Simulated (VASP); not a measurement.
# Sn: convergence with the SCF threshold and k-mesh

How sensitive are energy, pressure and forces of Sn to the SCF threshold and k-mesh? The series runs use LDA. The SCF threshold tried: EDIFF = 0.01; EDIFF = 0.001; EDIFF = 1E-04; EDIFF = 1E-05; EDIFF = 1E-06; EDIFF = 1E-08. The k-mesh tried: 2 2 2; 3 3 3; 4 4 4; 5 5 5; 7 7 7; 9 9 9; 11 11 11. The atoms of the start are displaced at random from the sites of a Fd-3m cell.

Main program and level: VASP 6.6.1; LDA; plane waves and PAW (Sn_d).

The database entry behind the starting cell differs from later determinations by our own check (about 0.3 % short, nanocrystals), so it need not match the best structure at ambient conditions.

### 1. Starting point

It takes space group P-1 (No. 2, triclinic). The conventional cell has a = 4.573 Å, b = 4.573 Å, c = 4.573 Å, α = 60.00°, β = 60.00°, γ = 60.00°. Nearest to Sn lie 4 Sn at 2.73 to 2.85 Å.

### 2. SCF threshold: EDIFF = 0.01

EDIFF stops the electronic loop; forces need it tighter than energies do. LDA, the lowest rung, knows the local density alone.

Input file INCAR:

```
SYSTEM = Sn
PREC = Accurate
ENCUT = 400
EDIFF = 0.01
NELM = 100
ISMEAR = -1
SIGMA = 0.05
LREAL = .FALSE.
ALGO = Normal
GGA = CA
NBANDS = 20
LORBIT = 11
LWAVE = .FALSE.
LCHARG = .FALSE.
KPAR = 2
ISIF = 2
```

Input file POSCAR:

```
Sn
1.0
    0.0000000000      3.2333428000      3.2333428000
    3.2333428000      0.0000000000      3.2333428000
    3.2333428000      3.2333428000      0.0000000000
Sn
2
Direct
    0.0013240000      0.0090190000      0.0125880000
    0.2446710000      0.2590020000      0.2500090000
```

Input file KPOINTS:

```
Automatic mesh
0
Gamma
6 6 6
0 0 0
```

PAW data sets: Sn_d (PBE family, release 64).

On the command line:

```
> mpirun -np 2 vasp_std
```

The log of the run:

```text
[banner, memory and clock lines left out]
running    2 mpi-ranks, on    1 nodes
 distrk:  each k-point on    1 cores,    2 groups
 distr:  one band on    1 cores,    1 groups

 POSCAR found type information on POSCAR Sn
 POSCAR found :  1 types and       2 ions
|                                                                             |
|               ----> ADVICE to this user running VASP <----                  |
|                                                                             |
|     You enforced a specific xc type in the INCAR file but a different       |
|     [... a line on the potential file left out ...]
|     I HOPE YOU KNOW WHAT YOU ARE DOING!                                     |
|                                                                             |

 LDA part: xc-table for (Slater(with rela. corr.)+CA(PZ))
 , standard interpolation
 POSCAR, INCAR and KPOINTS ok, starting setup
 FFT: planning ... GRIDC
 FFT: planning ... GRID_SOFT
 FFT: planning ... GRID
 WAVECAR not read
 entering main loop
       N       E                     dE             d eps       ncg     rms          rms(c)
DAV:   1     0.203833601946E+03    0.20383E+03   -0.12845E+04  4516   0.173E+03
DAV:   2     0.120414354856E+02   -0.19179E+03   -0.18843E+03  4504   0.397E+02
DAV:   3    -0.846159256524E+01   -0.20503E+02   -0.20398E+02  5148   0.134E+02
DAV:   4    -0.911055306027E+01   -0.64896E+00   -0.64870E+00  5068   0.270E+01
DAV:   5    -0.913693926344E+01   -0.26386E-01   -0.26386E-01  6340   0.497E+00    0.341E+00
DAV:   6    -0.901679820682E+01    0.12014E+00   -0.80790E-02  6028   0.405E+00    0.183E+00
DAV:   7    -0.896351645368E+01    0.53282E-01   -0.83643E-02  5392   0.336E+00    0.185E-01
DAV:   8    -0.896354639279E+01   -0.29939E-04   -0.90422E-03  3000   0.121E+00
   1 F= -.89635464E+01 E0= -.89620316E+01  d E =-.302954E-02
```

Elapsed: 12 s, on 2 MPI ranks of Intel Xeon 6975P-C (Granite Rapids), shared host; peak memory 0.37 GiB.

The logs omit lines about the potential files and the build; timing stands in the text.

From OUTCAR (step 2):

```text
ion  position               nearest neighbor table
   1  0.001  0.009  0.013-   2 2.73   2 2.80   2 2.83   2 2.85
   2  0.245  0.259  0.250-   1 2.73   1 2.80   1 2.83   1 2.85

  LATTYP: Found a face centered cubic cell.
 ALAT       =     6.4666856000

 Subroutine GETGRP returns: Found  2 space group operations
 (whereof  1 operations were pure point group operations)

The static configuration has the point symmetry C_1 .
 The point group associated with its full space group is S_2 .

 Found    112 irreducible k-points:

   k-points           NKPTS =    112   k-points in BZ     NKDIM =    112   number of bands    NBANDS=     20

   dimension x,y,z NGX =    30 NGY =   30 NGZ =   30
   dimension x,y,z NGXF=    60 NGYF=   60 NGZF=   60

   ENCUT  =  400.0 eV  29.40 Ry    5.42 a.u.   7.46  7.46  7.46*2*pi/ulx,y,z

   NELECT =      28.0000    total number of electrons

 k-points in reciprocal lattice and weights: Automatic mesh
   0.00000000  0.00000000  0.00000000       0.005
   0.16666667  0.00000000  0.00000000       0.009
   0.00000000  0.16666667  0.00000000       0.009
   0.00000000  0.00000000  0.16666667       0.009
   0.16666667  0.16666667  0.16666667       0.009
   0.33333333  0.00000000  0.00000000       0.009
   0.00000000  0.33333333  0.00000000       0.009
   0.00000000  0.00000000  0.33333333       0.009
   0.33333333  0.33333333  0.33333333       0.009
[...]
-0.33333333  0.16666667  0.50000000       0.009
   0.16666667  0.50000000 -0.33333333       0.009

 average (electrostatic) potential at core
       1-101.1889       2-101.1889

 E-fermi :   5.3253

 k-point     1 :       0.0000    0.0000    0.0000
  band No.  band energies     occupation
    ...
      9     -15.7046      2.00000
     10     -15.7000      2.00000
     11      -5.2876      2.00000
     12       4.7206      1.99999
     13       5.2598      1.57510
     14       5.5994      0.00828
     15       5.7457      0.00045
     16       7.4059      0.00000
     17       7.5272      0.00000
     18       7.8315      0.00000
    ...

 k-point     2 :       0.1667    0.0000    0.0000
  band No.  band energies     occupation
    ...
     10     -15.6701      2.00000
     11      -5.0212      2.00000
     12       2.6326      2.00000
     13       4.8921      1.99965
     14       5.2212      1.77800
     15       5.9043      0.00002
     16       7.9976      0.00000
     17       8.3364      0.00000
     18       8.7825      0.00000
     19      11.4335      0.00000
    ...

 k-point     3 :       0.0000    0.1667    0.0000
  band No.  band energies     occupation
    ...
     10     -15.6676      2.00000
     11      -5.0183      2.00000
     12       2.5780      2.00000
     13       4.9132      1.99947
     14       5.2510      1.63097
     15       5.9425      0.00001
     16       7.9830      0.00000
     17       8.3234      0.00000
     18       8.7829      0.00000
     19      11.4425      0.00000
    ...

  Total       -0.2963665     -0.3199971     -0.2830275      0.2402060      0.4036450      0.6010253
  in kB       -7.0235146     -7.5835287     -6.7073969      5.6925801      9.5658795     14.2435439
  external PRESSURE =      -7.1048134 kB  Pullay stress =       0.0000000 kB

  energy-cutoff  :      400.00
  volume of cell :       67.61
      direct lattice vectors                 reciprocal lattice vectors
     0.000000000  3.233342800  3.233342800    -0.154638723  0.154638723  0.154638723
     3.233342800  0.000000000  3.233342800     0.154638723 -0.154638723  0.154638723
     3.233342800  3.233342800  0.000000000     0.154638723  0.154638723 -0.154638723

 POSITION                                       TOTAL-FORCE (eV/Angst)
 -----------------------------------------------------------------------------------
      0.06986      0.04498      0.03344        -0.340879     -0.492916     -0.218144
      1.64581      1.59947      1.62855         0.340879      0.492916      0.218144
 -----------------------------------------------------------------------------------
    total drift:                               -0.000001     -0.000065     -0.000041

  FREE ENERGIE OF THE ION-ELECTRON SYSTEM (eV)
  ---------------------------------------------------
  free  energy   TOTEN  =        -8.9635463928 eV

  energy  without entropy=       -8.9605168509  energy(sigma->0) =       -8.96203162

 total charge
# of ion       s       p       d       tot
------------------------------------------
    1        1.161   1.229   9.976  12.366
    2        1.161   1.229   9.976  12.366
--------------------------------------------------
tot          2.323   2.457  19.952  24.732

[... 3 further parts left out ...]
```

The k-mesh is coarse for a metal. The PAW data sets were made with PBE, though LDA sets exist; this is a small mismatch.

Numbers from this step:

| Quantity | Value |
| --- | --- |
| electronic steps | 8 |
| electrons | 28 |
| bands | 20 |
| irreducible k points | 112 |
| symmetry operations | 2 |
| free energy (TOTEN) | -8.964 eV |
| energy at zero smearing | -8.962 eV |
| Fermi energy | 5.325 eV |
| pressure | -0.7105 GPa |
| metallic | yes |

The series starts at -4.4810 eV an atom and -0.71 GPa, after 8 cycles in 12 s.

### 3. SCF threshold: EDIFF = 0.001

INCAR, as its differences from that of step 2:

```diff
@@ -3,3 +3,3 @@
 ENCUT = 400
-EDIFF = 0.01
+EDIFF = 0.001
 NELM = 100
```

POSCAR is that of step 2.

KPOINTS is that of step 2.

On the command line:

```
> mpirun -np 2 vasp_std
```

The log of the run:

```text
[banner, memory and clock lines left out]
running    2 mpi-ranks, on    1 nodes
[...]
[... a notice as in an earlier step ...]

 LDA part: xc-table for (Slater(with rela. corr.)+CA(PZ))
 , standard interpolation
 POSCAR, INCAR and KPOINTS ok, starting setup
[...]
entering main loop
       N       E                     dE             d eps       ncg     rms          rms(c)
[... 5 cycles as in an earlier step ...]
DAV:   6    -0.901679819347E+01    0.12014E+00   -0.80790E-02  6040   0.405E+00    0.183E+00
DAV:   7    -0.896351647623E+01    0.53282E-01   -0.83645E-02  5396   0.336E+00    0.185E-01
DAV:   8    -0.896366563352E+01   -0.14916E-03   -0.10235E-02  4956   0.121E+00    0.636E-02
DAV:   9    -0.896378598101E+01   -0.12035E-03   -0.24092E-04  3004   0.141E-01
   1 F= -.89637860E+01 E0= -.89622797E+01  d E =-.301252E-02
```

Run time: 14 s. Hardware: 2 MPI ranks; peak memory 0.37 GiB.

OUTCAR, selected parts (step 3):

```text
  Total        0.1200168      0.0968308      0.1332219      0.2331823      0.3960980      0.5910262
  in kB        2.8442473      2.2947673      3.1571918      5.5261270      9.3870254     14.0065776
  external PRESSURE =       2.7654021 kB  Pullay stress =       0.0000000 kB

 POSITION                                       TOTAL-FORCE (eV/Angst)
 -----------------------------------------------------------------------------------
      0.06986      0.04498      0.03344        -0.339224     -0.490992     -0.216871
      1.64581      1.59947      1.62855         0.339224      0.490992      0.216871
 -----------------------------------------------------------------------------------
    total drift:                               -0.000002     -0.000068     -0.000043

  FREE ENERGIE OF THE ION-ELECTRON SYSTEM (eV)
  ---------------------------------------------------
  free  energy   TOTEN  =        -8.9637859810 eV

  energy  without entropy=       -8.9607734612  energy(sigma->0) =       -8.96227972

[... 2 parts as in an earlier step ...]

[... 1 further part left out ...]
[key lines of the parts left out:]
E-fermi :   5.3276
```

Against the run before the energy moves by -0.12 meV an atom and the pressure by +0.99 GPa, after 9 cycles in 14 s.

### 4. SCF threshold: EDIFF = 1E-04

INCAR, as its differences from that of step 3:

```diff
@@ -3,3 +3,3 @@
 ENCUT = 400
-EDIFF = 0.001
+EDIFF = 1E-04
 NELM = 100
```

POSCAR is that of step 3.

KPOINTS is that of step 3.

On the command line:

```
> mpirun -np 2 vasp_std
```

The log of the run:

```text
[... set-up lines as in an earlier step ...]
 entering main loop
       N       E                     dE             d eps       ncg     rms          rms(c)
[... 8 cycles as in an earlier step ...]
DAV:   9    -0.896379014659E+01   -0.12451E-03   -0.28258E-04  4556   0.141E-01    0.821E-03
DAV:  10    -0.896379263041E+01   -0.24838E-05   -0.22464E-05  2960   0.506E-02
   1 F= -.89637926E+01 E0= -.89622874E+01  d E =-.301043E-02
```

Run time: 15 s. Hardware: 2 MPI ranks; peak memory 0.38 GiB.

OUTCAR, selected parts (step 4):

```text
  Total        0.1594339      0.1372130      0.1723630      0.2303282      0.3919853      0.5852892
  in kB        3.7783837      3.2517765      4.0847861      5.4584887      9.2895597     13.8706189
  external PRESSURE =       3.7049821 kB  Pullay stress =       0.0000000 kB

 POSITION                                       TOTAL-FORCE (eV/Angst)
 -----------------------------------------------------------------------------------
      0.06986      0.04498      0.03344        -0.339148     -0.490937     -0.216780
      1.64581      1.59947      1.62855         0.339148      0.490937      0.216780
 -----------------------------------------------------------------------------------
    total drift:                               -0.000002     -0.000068     -0.000043

  FREE ENERGIE OF THE ION-ELECTRON SYSTEM (eV)
  ---------------------------------------------------
  free  energy   TOTEN  =        -8.9637926304 eV

  energy  without entropy=       -8.9607822047  energy(sigma->0) =       -8.96228742

[... 2 parts as in an earlier step ...]

[... 1 further part left out ...]
[key lines of the parts left out:]
E-fermi :   5.3276
```

Against the run before the energy stays within 0.01 meV an atom; the pressure moves by +0.09 GPa, after 10 cycles in 15 s.

### 5. SCF threshold: EDIFF = 1E-05

INCAR, as its differences from that of step 4:

```diff
@@ -3,3 +3,3 @@
 ENCUT = 400
-EDIFF = 1E-04
+EDIFF = 1E-05
 NELM = 100
```

POSCAR is that of step 4.

KPOINTS is that of step 4.

On the command line:

```
> mpirun -np 2 vasp_std
```

The log of the run:

```text
[... set-up lines as in an earlier step ...]
 entering main loop
       N       E                     dE             d eps       ncg     rms          rms(c)
[... 8 cycles as in an earlier step ...]
DAV:   9    -0.896379234492E+01   -0.12671E-03   -0.30457E-04  5604   0.141E-01    0.852E-03
DAV:  10    -0.896379358221E+01   -0.12373E-05   -0.11328E-05  3720   0.366E-02
   1 F= -.89637936E+01 E0= -.89622884E+01  d E =-.301035E-02
```

Elapsed: 16 s, on 2 MPI ranks; peak memory 0.37 GiB; 30 s of CPU time.

From OUTCAR (step 5):

```text
  Total        0.1652078      0.1426794      0.1782378      0.2309455      0.3929524      0.5865182
  in kB        3.9152168      3.3813235      4.2240125      5.4731187      9.3124788     13.8997443
  external PRESSURE =       3.8401843 kB  Pullay stress =       0.0000000 kB

 POSITION                                       TOTAL-FORCE (eV/Angst)
 -----------------------------------------------------------------------------------
      0.06986      0.04498      0.03344        -0.339013     -0.490813     -0.216675
      1.64581      1.59947      1.62855         0.339013      0.490813      0.216675
 -----------------------------------------------------------------------------------
    total drift:                               -0.000002     -0.000068     -0.000043

  FREE ENERGIE OF THE ION-ELECTRON SYSTEM (eV)
  ---------------------------------------------------
  free  energy   TOTEN  =        -8.9637935822 eV

  energy  without entropy=       -8.9607832274  energy(sigma->0) =       -8.96228840

[... 2 parts as in an earlier step ...]

[... 1 further part left out ...]
[key lines of the parts left out:]
E-fermi :   5.3276
```

Against the run before the energy stays within 0.01 meV an atom; the pressure moves by +0.01 GPa, after 10 cycles in 16 s.

### 6. SCF threshold: EDIFF = 1E-06

INCAR, as its differences from that of step 5:

```diff
@@ -3,3 +3,3 @@
 ENCUT = 400
-EDIFF = 1E-05
+EDIFF = 1E-06
 NELM = 100
```

POSCAR is that of step 5.

KPOINTS is that of step 5.

On the command line:

```
> mpirun -np 2 vasp_std
```

The log of the run:

```text
[... set-up lines as in an earlier step ...]
 entering main loop
       N       E                     dE             d eps       ncg     rms          rms(c)
[... 9 cycles as in an earlier step ...]
DAV:  10    -0.896379385965E+01   -0.15147E-05   -0.14096E-05  6216   0.366E-02    0.448E-03
DAV:  11    -0.896379405019E+01   -0.19054E-06   -0.65896E-07  3932   0.625E-03
   1 F= -.89637941E+01 E0= -.89622893E+01  d E =-.300943E-02
```

The job ended after 17 s (2 MPI ranks; peak memory 0.38 GiB).

From OUTCAR (step 6):

```text
  Total        0.1582941      0.1356926      0.1713964      0.2321124      0.3937159      0.5872820
  in kB        3.7513714      3.2157434      4.0618796      5.5007719      9.3305728     13.9178468
  external PRESSURE =       3.6763315 kB  Pullay stress =       0.0000000 kB

 POSITION                                       TOTAL-FORCE (eV/Angst)
 -----------------------------------------------------------------------------------
      0.06986      0.04498      0.03344        -0.339088     -0.490909     -0.216747
      1.64581      1.59947      1.62855         0.339088      0.490909      0.216747
 -----------------------------------------------------------------------------------
    total drift:                               -0.000002     -0.000068     -0.000043

  FREE ENERGIE OF THE ION-ELECTRON SYSTEM (eV)
  ---------------------------------------------------
  free  energy   TOTEN  =        -8.9637940502 eV

  energy  without entropy=       -8.9607846230  energy(sigma->0) =       -8.96228934

[... 2 parts as in an earlier step ...]

[... 1 further part left out ...]
[key lines of the parts left out:]
E-fermi :   5.3280
```

Against the run before the energy stays within 0.01 meV an atom; the pressure moves by -0.02 GPa, after 11 cycles in 17 s.

### 7. SCF threshold: EDIFF = 1E-08

INCAR, as its differences from that of step 6:

```diff
@@ -3,3 +3,3 @@
 ENCUT = 400
-EDIFF = 1E-06
+EDIFF = 1E-08
 NELM = 100
```

POSCAR is that of step 6.

KPOINTS is that of step 6.

On the command line:

```
> mpirun -np 2 vasp_std
```

The log of the run:

```text
[... set-up lines as in an earlier step ...]
 entering main loop
       N       E                     dE             d eps       ncg     rms          rms(c)
[... 9 cycles as in an earlier step ...]
DAV:  10    -0.896379386006E+01   -0.15151E-05   -0.14100E-05  6240   0.366E-02    0.448E-03
DAV:  11    -0.896379405687E+01   -0.19682E-06   -0.71952E-07  5604   0.621E-03    0.574E-04
DAV:  12    -0.896379406337E+01   -0.64970E-08   -0.36321E-08  4696   0.197E-03
   1 F= -.89637941E+01 E0= -.89622893E+01  d E =-.300952E-02
```

It took 19 s on 2 MPI ranks; peak memory 0.37 GiB.

OUTCAR, selected parts (step 7):

```text
  Total        0.1590587      0.1364196      0.1722043      0.2323820      0.3939613      0.5875799
  in kB        3.7694925      3.2329721      4.0810253      5.5071611      9.3363882     13.9249052
  external PRESSURE =       3.6944966 kB  Pullay stress =       0.0000000 kB

 POSITION                                       TOTAL-FORCE (eV/Angst)
 -----------------------------------------------------------------------------------
      0.06986      0.04498      0.03344        -0.339065     -0.490861     -0.216750
      1.64581      1.59947      1.62855         0.339065      0.490861      0.216750
 -----------------------------------------------------------------------------------
    total drift:                               -0.000002     -0.000068     -0.000043

  FREE ENERGIE OF THE ION-ELECTRON SYSTEM (eV)
  ---------------------------------------------------
  free  energy   TOTEN  =        -8.9637940634 eV

  energy  without entropy=       -8.9607845424  energy(sigma->0) =       -8.96228930

[... 2 parts as in an earlier step ...]

[... 1 further part left out ...]
[key lines of the parts left out:]
E-fermi :   5.3280
```

Against the run before the energy stays within 0.01 meV an atom and the pressure within 0.01 GPa, after 12 cycles in 19 s.

### 8. The SCF threshold series as a table

This step: convergence of LDA results with the threshold; plane waves and PAW (VASP 6.6.1).

Derived from the runs above.

Differences are taken from the run with EDIFF = 1E-08. Results of the series, by row:

```csv
setting,status,energy less the reference (meV/atom),pressure (GPa),largest force difference (meV/Å),SCF cycles,wall time (s)
EDIFF = 0.01,converged,0.1288,-0.7105,2.055,8,12.4
EDIFF = 0.001,converged,0.00479,0.2765,0.159,9,13.8
EDIFF = 1E-04,converged,9.40e-4,0.3705,0.083,10,15.4
EDIFF = 1E-05,converged,4.50e-4,0.384,0.075,10,15.6
EDIFF = 1E-06,converged,-2.00e-5,0.3676,0.048,11,17.4
EDIFF = 1E-08,converged,0,0.3695,0,12,18.8
```

[end of part 1 of 2]

[Lines on the potential files, build, host, timing and source positions are cut from VASP's logs without a mark.]

[Logs are printed without paths, hosts, clocks, repeated set-up lines and the standing remarks that a program may print on its own settings, such as how far it seeks lower states.]

[Hosts, paths, dates, database ids (printed as entryN), source tags and the programs' standing remarks are cut or masked in the printed files.]

[A measured line is paired with the nearest computed mode of its activity, which favours agreement.]

[In band tables of VASP the shares of atoms and orbitals are scaled to a sum of 1 inside the atoms' spheres.]
